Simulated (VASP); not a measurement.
Wanted: the native input for a VASP 6.6.1 run.

- Task: single point
- Functional: PBE
- Potentials or basis: VASP PAW PBE potentials, release 64 (Os, Si, Pd)
- Cutoff: 520 eV
- k mesh: 2 × 3 × 2
- Occupations: fermi-dirac, width 0.05 eV
- Spin: no spin polarisation
- Dipole correction: no
- Further INCAR settings: ALGO = Fast; EDIFF = 1e-07; NBANDS = 56

The structure of SiOsPd lies in POSCAR:

```
SiOsPd
1.0
    7.1860630000      0.0000000000      0.0000000000
   -0.0024770000      5.9227620000      0.0000000000
    0.0000000000      0.0000000000     11.2693710000
Os Si Pd
4 4 4
Direct
    0.1353507211      0.0935845472      0.0754496413
    0.6860219005      0.5408138973      0.2343595752
    0.3435634929      0.5276158319      0.0927616989
    0.8074738158      1.0043243338      0.2277873361
    0.6028193974      0.6968782470      0.0478228998
    0.1137381833      0.7976386693      0.2674230887
    0.8518517580      0.2892206373      0.0583081345
    0.3595322094      0.2701281936      0.2382407146
    0.5680491314      0.1242815430      0.0578385431
    0.0475841759      0.3798487935      0.2517595703
    0.9422393907      0.6910063244      0.0881602886
    0.4116980809      0.8790255290      0.2386098568
```

The cell was built by a generator and needn't be a form met in nature.

These files were run (other wordings do the same):

INCAR

```
SYSTEM = SiOsPd
  PREC = Accurate
  ENCUT = 520
  EDIFF = 1E-7
  ISMEAR = -1
  SIGMA = 0.05
  LREAL = .FALSE.
  LASPH = .TRUE.
  NELM = 100
  ALGO = Fast
  ISIF = 2
  LWAVE = .FALSE.
  LCHARG = .TRUE.
  GGA = PE
  LELF = .TRUE.
  LVHAR = .TRUE.
  NBANDS = 56
```

KPOINTS

```
Automatic mesh
0
G
  2 3 2
  0 0 0
```

Potentials or basis: VASP PAW PBE potentials, release 64 (Os, Si, Pd).

Command:

```sh
$ cat potpaw_PBE.64/Os/POTCAR potpaw_PBE.64/Si/POTCAR potpaw_PBE.64/Pd/POTCAR > POTCAR
$ mpirun -np 1 vasp_std > vasp.out
```

It gave:

- Largest force: 3.497 eV/Å
- Band gap on the k mesh: none (metal or under the smearing width)

Caveat: the k mesh is coarse (spacing up to 0.44 Å⁻¹), so the values aren't converged.

Wall time 5.5 min on 1 thread of Intel(R) Xeon(R) 6975P-C (Granite Rapids), on a shared host, peak memory 0.6 GiB.
